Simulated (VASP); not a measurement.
OSZICAR of a VASP run on Ba:

File OSZICAR:
```
       N       E                     dE             d eps       ncg     rms           ort
SDA:   1    -0.751968151063E+01   -0.75197E+01    0.00000E+00     9   0.519E-01   0.000E+00
CGA:   2    -0.754040443615E+01   -0.20723E-01   -0.20792E-01     9   0.398E-01   0.238E-03
CGA:   3    -0.754325619178E+01   -0.28518E-02   -0.45735E-02     9   0.551E-02   0.312E-03
CGA:   4    -0.754421066180E+01   -0.95447E-03   -0.95214E-03     9   0.219E-02  -0.603E-04
CGA:   5    -0.754477980760E+01   -0.56915E-03   -0.56868E-03     9   0.119E-02   0.657E-05
CGA:   6    -0.754500887807E+01   -0.22907E-03   -0.21975E-03     9   0.316E-03   0.789E-04
CGA:   7    -0.754507671358E+01   -0.67836E-04   -0.68268E-04     9   0.131E-03   0.372E-04
CGA:   8    -0.754511459491E+01   -0.37881E-04   -0.40457E-04     9   0.607E-04  -0.137E-04
SDA:   9    -0.754594005585E+01   -0.82546E-03   -0.12304E-04     9   0.605E-02   0.283E-04
 trl  10    -0.754507978682E+01    0.86027E-03   -0.83239E-04     9   0.605E-02  -0.668E-03
CGA:  11    -0.754512402704E+01    0.81603E-03   -0.83239E-04     9   0.292E-04  -0.171E-03
SDA:  12    -0.754513255258E+01   -0.85255E-05   -0.77054E-05     9   0.805E-05   0.869E-05
SDA:  13    -0.754513532012E+01   -0.27675E-05   -0.44321E-05     9   0.739E-05  -0.275E-05
CGA:  14    -0.754513682446E+01   -0.15043E-05   -0.15799E-05     9   0.215E-05   0.165E-05
CGA:  15    -0.754513709215E+01   -0.26769E-06   -0.26910E-06     9   0.101E-05   0.426E-06
   1 F= -.75451371E+01 E0= -.75451371E+01  d E =-.140235E-19  mag=    -0.0000
```

Which electronic solver shows in the log?

It is steepest descent (the opening step of the all-band solvers) and then all-band conjugate gradients (ALGO = All or Conjugate). The INCAR had ALGO = All.

How was spin treated?

Collinear spin (ISPIN = 2): the summary line carries one mag value, 0.00 μB in the cell.

Can the final energy be trusted as converged?

The run converged. It stopped with EDIFF = 1E-6, NELM = 200 (TPSS meta-GGA, plane waves, VASP's PBE PAW potentials (set 64)).

The cell is a free atom in a box. The total moment is held at zero (NUPDOWN = 0), which fits barium's closed-shell 6s² ground state.
